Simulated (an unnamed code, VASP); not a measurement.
**One calculation of NbSb, two programs**

```
Nb Sb
1.0
     4.55586    0.00000    0.00000
    -2.27793    3.94549    0.00000
     0.00000    0.00000    7.42605
Nb Sb
2 2
Cartesian
  0.0000 2.6303 0.0000
  2.2779 1.3152 3.7130
  0.0000 2.6303 2.7922
  2.2779 1.3152 6.5052
```

Alike in both runs: task relaxation of cell and atoms; functional PBE; k mesh 8 × 8 × 5; occupations fermi-dirac, width 0.05 eV; no spin polarisation.

|  | VASP | unnamed code |
| --- | --- | --- |
| version | VASP 6.6.1 | unnamed code |
| potentials or method | VASP PAW PBE potentials, release 64 (Nb_sv, Sb) | PAW with the unnamed code's default frozen-core files, scalar-relativistic |
| plane-wave cutoff (eV) | 600 | 420 |
| valence electrons in the cell | 36 | 56 |

|  | VASP | unnamed code | unnamed code less VASP |
| --- | --- | --- | --- |
| relaxed volume (Å³/atom) | 22.19 | 22.22 | +0.027 |
| relaxed cell length with the largest relative difference (Å) | 10.119 | 10.135 | +0.0160 |
| energy change over the relaxation (meV/atom) | -570 | -566 | +4.5 |

The two sets of potentials don't hold the same shells in valence.

Caveats: the volume moved by over 15 % (VASP). Spin-orbit coupling is left out, which matters for the levels of Sb.
